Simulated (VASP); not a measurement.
VASP runs on MnAs (space group P6_3/mmc) share one base input (PBEsol GGA, plane waves, VASP's PBE PAW potentials (set 64)) and change the settings named in each case.

File KPOINTS:
```
Automatic mesh
0
Gamma
5 5 3
0 0 0
```

INCAR:
```
SYSTEM = MnAs
PREC = Accurate; ENCUT = 300; LREAL = .FALSE.
LASPH = .TRUE.
EDIFF = 1E-6; NELM = 100; ALGO = Normal
LMAXMIX = 4
ISMEAR = -1; SIGMA = 0.1
GGA = PS
MAGMOM = 3.5 3.5 0.0 0.0
ISPIN = 2
ISIF = 2
LWAVE = .FALSE.; LCHARG = .FALSE.; LORBIT = 11
```

File POSCAR:
```
MnAs
1
    1.8600000000    -3.2216140000     0.0000000000
    1.8600000000     3.2216140000     0.0000000000
    0.0000000000     0.0000000000     5.7000000000
Mn As
2 2
Direct
  0.0000000000   0.0000000000   0.5000000000
  0.0000000000   0.0000000000   0.0000000000
  0.3333330000   0.6666670000   0.2500000000
  0.6666670000   0.3333330000   0.7500000000
```

POTCAR, in this order: Mn_pv As (PBE.64 set). Program: vasp_std.

```
change                                                                                                                                                     E(σ→0) (eV/atom)  pressure (GPa)  −TS (eV)
---------------------------------------------------------------------------------------------------------------------------------------------------------  ----------------  --------------  --------
base run                                                                                                                                                            -7.5526           -8.39   -0.0945
GGA removed, POTCAR Mn_pv As (LDA.64 set)                                                                                                                           -7.7245          -15.06   -0.1249
GGA_COMPAT = .FALSE., ISPIN removed, LNONCOLLINEAR = .TRUE., LSORBIT = .TRUE., MAGMOM = 0.0 0.0 3.5 0.0 0.0 3.5 0.0 0.0 0.0 0.0 0.0 0.0, program vasp_ncl           -7.5658           -8.39   -0.0949
KPOINTS 1×1×1 Γ-centred mesh                                                                                                                                        -5.0500          -14.91   -0.2691
```
 Energies of different potentials or functionals have different zeros. At this cut-off the stress carries a Pulay error, which pulls relaxed volumes low. The moments were started parallel, and other spin orders were not tried in this run.

The structure is a typed MnAs crystal. The cell was not relaxed at this level, and it may have been scaled.
